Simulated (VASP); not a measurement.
OSZICAR of a VASP run on C (relaxed from the A7 structure, space group R-3m):

### OSZICAR
```
       N       E                     dE             d eps       ncg     rms          rms(c)
DAV:   1     0.457141632889E+01    0.45714E+01   -0.49627E+03  2424   0.940E+02
DAV:   2    -0.224482857857E+02   -0.27020E+02   -0.25188E+02  3520   0.134E+02
DAV:   3    -0.227628070583E+02   -0.31452E+00   -0.31452E+00  2864   0.178E+01
DAV:   4    -0.227636688978E+02   -0.86184E-03   -0.86184E-03  3936   0.959E-01
DAV:   5    -0.227636694174E+02   -0.51961E-06   -0.51961E-06  2840   0.155E-02    0.584E+00
DAV:   6    -0.198697744727E+02    0.28939E+01   -0.80743E-01  2864   0.746E+00    0.448E+00
DAV:   7    -0.193720277506E+02    0.49775E+00   -0.89081E-01  2976   0.725E+00    0.602E-01
DAV:   8    -0.197887279712E+02   -0.41670E+00   -0.25660E-01  2384   0.506E+00    0.109E+00
DAV:   9    -0.198394176632E+02   -0.50690E-01   -0.68248E-02  2368   0.265E+00    0.421E-01
DAV:  10    -0.198732866947E+02   -0.33869E-01   -0.11334E-02  2512   0.130E+00    0.144E-01
DAV:  11    -0.198691239754E+02    0.41627E-02   -0.33485E-03  2552   0.782E-01    0.489E-02
DAV:  12    -0.198763929643E+02   -0.72690E-02   -0.15307E-03  2368   0.492E-01    0.307E-02
DAV:  13    -0.198768773659E+02   -0.48440E-03   -0.40677E-04  2448   0.271E-01    0.225E-02
DAV:  14    -0.198768807172E+02   -0.33513E-05   -0.61239E-06  3976   0.307E-02    0.220E-02
DAV:  15    -0.198769240909E+02   -0.43374E-04   -0.30478E-06  2408   0.240E-02    0.194E-03
DAV:  16    -0.198769939253E+02   -0.69834E-04   -0.21280E-05  2336   0.574E-02    0.368E-03
DAV:  17    -0.198769940401E+02   -0.11477E-06   -0.27631E-07  2824   0.664E-03
   1 F= -.19876994E+02 E0= -.19876994E+02  d E =-.198770E+02
       N       E                     dE             d eps       ncg     rms          rms(c)
DAV:   1    -0.198770509247E+02   -0.56999E-04   -0.44748E-02  2360   0.214E+00    0.470E-02
DAV:   2    -0.198770119064E+02    0.39018E-04   -0.24863E-04  3296   0.179E-01    0.309E-02
DAV:   3    -0.198769303249E+02    0.81582E-04   -0.12569E-04  2352   0.145E-01    0.105E-02
DAV:   4    -0.198770208574E+02   -0.90533E-04   -0.69910E-05  2368   0.121E-01    0.409E-03
DAV:   5    -0.198770485140E+02   -0.27657E-04   -0.13414E-05  2344   0.517E-02    0.184E-03
DAV:   6    -0.198770493851E+02   -0.87104E-06   -0.22375E-06  2560   0.177E-02
   2 F= -.19877049E+02 E0= -.19877049E+02  d E =-.553450E-04
       N       E                     dE             d eps       ncg     rms          rms(c)
DAV:   1    -0.198771478791E+02   -0.99365E-04   -0.88264E-03  2360   0.952E-01    0.208E-02
DAV:   2    -0.198771405752E+02    0.73039E-05   -0.49502E-05  3304   0.799E-02    0.137E-02
DAV:   3    -0.198771248634E+02    0.15712E-04   -0.24620E-05  2352   0.642E-02    0.462E-03
DAV:   4    -0.198771413193E+02   -0.16456E-04   -0.13721E-05  2352   0.537E-02    0.178E-03
DAV:   5    -0.198771471043E+02   -0.57851E-05   -0.27236E-06  2336   0.234E-02    0.790E-04
DAV:   6    -0.198771472569E+02   -0.15255E-06   -0.46967E-07  2544   0.809E-03
   3 F= -.19877147E+02 E0= -.19877147E+02  d E =-.153217E-03
       N       E                     dE             d eps       ncg     rms          rms(c)
DAV:   1    -0.198771412517E+02    0.58526E-05   -0.20627E-03  2408   0.471E-01    0.252E-02
DAV:   2    -0.198771445696E+02   -0.33178E-05   -0.28915E-05  3368   0.570E-02    0.147E-02
DAV:   3    -0.198771355566E+02    0.90130E-05   -0.17157E-05  2568   0.407E-02    0.324E-03
DAV:   4    -0.198771417662E+02   -0.62096E-05   -0.33064E-06  2352   0.260E-02    0.868E-04
DAV:   5    -0.198771425351E+02   -0.76898E-06   -0.46342E-07  2424   0.915E-03
   4 F= -.19877143E+02 E0= -.19877143E+02  d E =0.472175E-05
       N       E                     dE             d eps       ncg     rms          rms(c)
DAV:   1    -0.198771581560E+02   -0.16390E-04   -0.56304E-04  2400   0.246E-01    0.130E-02
DAV:   2    -0.198771591723E+02   -0.10162E-05   -0.76090E-06  3384   0.296E-02    0.775E-03
DAV:   3    -0.198771563236E+02    0.28487E-05   -0.53765E-06  2480   0.240E-02    0.199E-03
DAV:   4    -0.198771593930E+02   -0.30694E-05   -0.11512E-06  2336   0.151E-02    0.428E-04
DAV:   5    -0.198771595518E+02   -0.15882E-06   -0.95446E-08  2088   0.402E-03
   5 F= -.19877160E+02 E0= -.19877160E+02  d E =-.122949E-04
       N       E                     dE             d eps       ncg     rms          rms(c)
DAV:   1    -0.198771946252E+02   -0.35232E-04   -0.10467E-03  2336   0.272E-01    0.196E-02
DAV:   2    -0.198771794409E+02    0.15184E-04   -0.26076E-05  2448   0.440E-02    0.112E-02
DAV:   3    -0.198771720256E+02    0.74153E-05   -0.29781E-05  2672   0.390E-02    0.227E-03
DAV:   4    -0.198771730797E+02   -0.10541E-05   -0.44393E-07  2584   0.885E-03    0.158E-03
DAV:   5    -0.198771712247E+02    0.18550E-05   -0.74039E-07  2336   0.118E-02    0.594E-04
DAV:   6    -0.198771731004E+02   -0.18757E-05   -0.96738E-07  2336   0.131E-02    0.289E-04
DAV:   7    -0.198771731240E+02   -0.23623E-07   -0.79120E-09  1168   0.119E-03
   6 F= -.19877173E+02 E0= -.19877173E+02  d E =-.135722E-04
       N       E                     dE             d eps       ncg     rms          rms(c)
DAV:   1    -0.198774019044E+02   -0.22880E-03   -0.94126E-03  2336   0.816E-01    0.589E-02
DAV:   2    -0.198772634522E+02    0.13845E-03   -0.23782E-04  2432   0.133E-01    0.336E-02
DAV:   3    -0.198771969395E+02    0.66513E-04   -0.26679E-04  2672   0.117E-01    0.660E-03
DAV:   4    -0.198772064874E+02   -0.95478E-05   -0.38791E-06  2616   0.263E-02    0.465E-03
DAV:   5    -0.198771881956E+02    0.18292E-04   -0.73088E-06  2336   0.375E-02    0.170E-03
DAV:   6    -0.198772072671E+02   -0.19072E-04   -0.91218E-06  2336   0.411E-02    0.828E-04
DAV:   7    -0.198772075177E+02   -0.25051E-06   -0.82773E-08  2392   0.375E-03
   7 F= -.19877208E+02 E0= -.19877208E+02  d E =-.479659E-04
```

### Question
Which electronic solver shows in the log?

### Answer
It is blocked Davidson (ALGO = Normal, or the opening steps of other solvers). The INCAR had ALGO = Normal.

### Question
Can the final energy be trusted as converged?

### Answer
The run converged. It stopped with EDIFF = 1E-6, NELM = 100, NSW = 60 and EDIFFG = -0.01 after 7 ionic steps (r2SCAN meta-GGA, plane waves, VASP's PBE PAW potentials (set 64)).

The structure was generated: C was put into the buckled A7 type (R-3m), but it has flattened into rhombohedral graphite, with three neighbours at 1.42 Å in each layer. The energy is that of graphite, not of a buckled A7 phase. Symmetry was kept, so distortions that lower it aren't found. The start is the result of an earlier pass.
